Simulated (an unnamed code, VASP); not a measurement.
# K (zigzag K chain) in two plane-wave programs, part 2 of 2

One calculation is typed for both programs; each brings its own data sets. How far apart do they land? The structure shown is the start of the unnamed-code relaxation below; VASP solves that cell, so the two are compared at the walk's first step.

VASP 6.6.1 and the unnamed code.

So far. Step 4 (Side by side): The forces differ by 0.2 meV/Å r.m.s., which is 0.2 % of the r.m.s. force of 0.112 eV/Å (both taken over all components).

In doubt: warnings of the run leave room for a lower electronic state (steps 5, 8), so energies may not be the lowest and differences between runs may mislead.

## 7. Side by side

Forces (eV/Å; atoms numbered as in POSCAR):

| atom | unnamed code x, y, z | VASP x, y, z |
| --- | --- | --- |
| K1 | -0.193, 0.000, 0.000 | -0.194, 0.000, 0.000 |
| K2 | 0.193, 0.000, 0.000 | 0.194, 0.000, 0.000 |

The forces differ by 0.2 meV/Å r.m.s., which is 0.2 % of the r.m.s. force of 0.112 eV/Å (both taken over all components). Moments aren't recorded for both runs of this pair, so they may hold unlike magnetic states.

## 8. The unnamed code: relaxation, PBEsol

The two programs are compared at the cell with which this relaxation starts, whose forces are those of its first step.

The structure compared here is the start of the unnamed-code relaxation; VASP solves that cell, so the two are compared at the walk's first step.

input.yaml reads:

```yaml
crystal:
  lattice:
    - [13.5, 0.0, 0.0]
    - [0.0, 12.0, 0.0]
    - [0.0, 0.0, 6.8110577313]
  atoms:
    - { symbol: K, position: [0.432935118, 0.5, 0.0], spin: 0.5 }
    - { symbol: K, position: [0.567064882, 0.5, 0.5], spin: 0.5 }
magnetization:
  spin_polarized: true
kpoints:
  mp_grid: { grid: [1, 1, 12] }
scf:
  occupations: { method: fermi_dirac, width: 0.05 }
hamiltonian:
  xc: pbesol
relax:
  cell: { fix: [a, b, alpha, beta, gamma] }
  max_steps: 60
```

Command:

```bash
$ dft run input.yaml --threads 4 --pin off --max-ram 16384MiB --backend cpu --events-out ev --progress --plain --runs-dir out
```

Numbers of over 12 decimals in the logs are rounded to 6 here.

The log of the run:

```text
[...]
Crystal: 2 atoms, lattice volume = 1103.391 Å³
Basis set: ecut = 420 eV, 21615 PW (Γ), exchange–correlation on 192×162×96 points (8 copies of the dense FFT grid, shifted against one another)
Bands: 14, of which v1, the nominal top of the filled ones, is band 9 counted from 1 (8 counted from 0)
Symmetry: 8 space group operations
[...]
-0.000000      -0.012867       0.000000
       -0.000000       0.000000      -0.011325
  P = ⅓ Tr σ = -0.0014 GPa (-0.014 kbar)
--- Relaxed structure (13 steps of the walk, 13 accepted, 1 SCFs on fresh bases) ---
[...]
cell:  # Å, volume = 718.0440 Å³
    - [13.5, 0, 0]
    - [0, 12.0, 0]
    - [0, 0, 4.432370]
  atoms:
    - { symbol: K, position: [0.356633, 0.5, 0] }
    - { symbol: K, position: [0.643367, 0.5, 0.5] }
[key lines of the parts left out:]
SCF converged after 5 iterations
Magnetization: -0.0000 μB (9.0000 up, 9.0000 down)
Free energy (F): -3031.225480 eV
Fermi energy:    -1.347729 eV
```

Elapsed: 82 s, on 4 threads of Arm Neoverse V1, shared host; peak memory 1.2 GiB.

## 9. VASP: single point, PBEsol, start cell

The same cell, functional, mesh and smearing now go to VASP, with its own data sets.

INCAR reads:

```
SYSTEM = K
PREC = Accurate
ENCUT = 400
EDIFF = 1E-06
NELM = 200
ISMEAR = -1
SIGMA = 0.05
LREAL = .FALSE.
ALGO = Normal
GGA = PS
NBANDS = 16
ISPIN = 2
MAGMOM = -0 -0
LORBIT = 11
LWAVE = .FALSE.
LCHARG = .FALSE.
ISIF = 2
LASPH = .TRUE.
GGA_COMPAT = .FALSE.
KPAR = 2
```

POSCAR reads:

```
K
1.0
   13.5000000000      0.0000000000      0.0000000000
    0.0000000000     12.0000000000      0.0000000000
    0.0000000000      0.0000000000      6.8110580000
K
2
Direct
    0.4329351111      0.5000000000      0.0000000000
    0.5670648889      0.5000000000      0.5000000000
```

KPOINTS reads:

```
Automatic mesh
0
Gamma
1 1 12
0 0 0
```

The projector-augmented-wave data sets are K_sv (PBE family, release 64).

Command:

```bash
$ mpirun -np 2 vasp_std
```

The log of the run:

```text
[banner, memory and clock lines left out]
running    2 mpi-ranks, on    1 nodes
[...]
|                                                                             |
|               ----> ADVICE to this user running VASP <----                  |
|                                                                             |
|     You enforced a specific xc type in the INCAR file but a different       |
|     [... a line on the potential file left out ...]
|     I HOPE YOU KNOW WHAT YOU ARE DOING!                                     |
|                                                                             |

 LDA part: xc-table for (Slater+PW92), standard interpolation
 POSCAR, INCAR and KPOINTS ok, starting setup
[...]
entering main loop
       N       E                     dE             d eps       ncg     rms          rms(c)
DAV:   1     0.811276600177E+02    0.81128E+02   -0.57772E+03   672   0.528E+02
DAV:   2     0.898613431046E+01   -0.72142E+02   -0.71407E+02   568   0.145E+02
DAV:   3    -0.801056328542E-01   -0.90662E+01   -0.90418E+01   720   0.405E+01
DAV:   4    -0.120988154954E+01   -0.11298E+01   -0.11296E+01   816   0.130E+01
[...]
DAV:  20    -0.119435539324E+01   -0.95188E-05   -0.41997E-05   336   0.292E-02    0.754E-04
DAV:  21    -0.119434279138E+01    0.12602E-04   -0.19140E-05   352   0.192E-02    0.429E-04
DAV:  22    -0.119434235042E+01    0.44096E-06   -0.17760E-06   384   0.559E-03
   1 F= -.11943424E+01 E0= -.11882142E+01  d E =-.122563E-01  mag=     0.0000
```

From OUTCAR (step 9):

```text
  Total        0.2842031     -0.0749985      0.7150411      0.0000000      0.0000000      0.0000000
  in kB        0.4126765     -0.1089015      1.0382740      0.0000000      0.0000000      0.0000000
  external PRESSURE =       0.4473497 kB  Pullay stress =       0.0000000 kB

 POSITION                                       TOTAL-FORCE (eV/Angst)
 -----------------------------------------------------------------------------------
      5.84462      6.00000      0.00000        -0.180363      0.000000      0.000000
      7.65538      6.00000      3.40553         0.180363      0.000000      0.000000
 -----------------------------------------------------------------------------------
    total drift:                                0.000000     -0.000000     -0.000000

  FREE ENERGIE OF THE ION-ELECTRON SYSTEM (eV)
  ---------------------------------------------------
  free  energy   TOTEN  =        -1.1943423504 eV

  energy  without entropy=       -1.1820860471  energy(sigma->0) =       -1.18821420

[... 3 parts as in an earlier step ...]

[... 1 further part left out ...]
[key lines of the parts left out:]
E-fermi :  -1.9016
```

## 10. Differences

What differs besides the data sets and the points named for the pairs above, as far as they apply: the unnamed code makes its cores anew for this functional, VASP keeps those of its PBE data sets. Total energies have different zeros and are not compared.

Forces (eV/Å; atoms numbered as in POSCAR):

| atom | unnamed code x, y, z | VASP x, y, z |
| --- | --- | --- |
| K1 | -0.180, 0.000, 0.000 | -0.180, 0.000, 0.000 |
| K2 | 0.180, 0.000, 0.000 | 0.180, 0.000, 0.000 |

The forces differ by 0.2 meV/Å r.m.s., which is 0.2 % of the r.m.s. force of 0.104 eV/Å (both taken over all components). Moments aren't recorded for both runs of this pair, so they may hold unlike magnetic states.

## 11. Results

```
r.m.s. force difference (single point, PBE, start cell, pair 1) : 0.24 meV/Å
r.m.s. force difference (single point, PBE, start cell, pair 2) : 0.23 meV/Å
r.m.s. force difference (single point, PBEsol, start cell)      : 0.19 meV/Å
```

The r.m.s. force difference is 0.24 meV/Å (single point, PBE, start cell, pair 1), within the 12 meV/Å picked in this series as the mark of a large difference. Pairs 1 and 2 hold one cell, so they aren't independent. 5 further pairs of this series are not shown here. How closely two codes agree says nothing of how well the functional describes the real material.

[Lines on the potential files, build, host, timing and source positions are cut from VASP's logs without a mark.]

[Logs are printed without paths, hosts, clocks, repeated set-up lines and the standing remarks that a program may print on its own settings, such as how far it seeks lower states.]

[Hosts, paths, dates, database ids (printed as entryN), source tags and the programs' standing remarks are cut or masked in the printed files.]

[VASP runs that did not converge can be left out without a line of their own.]
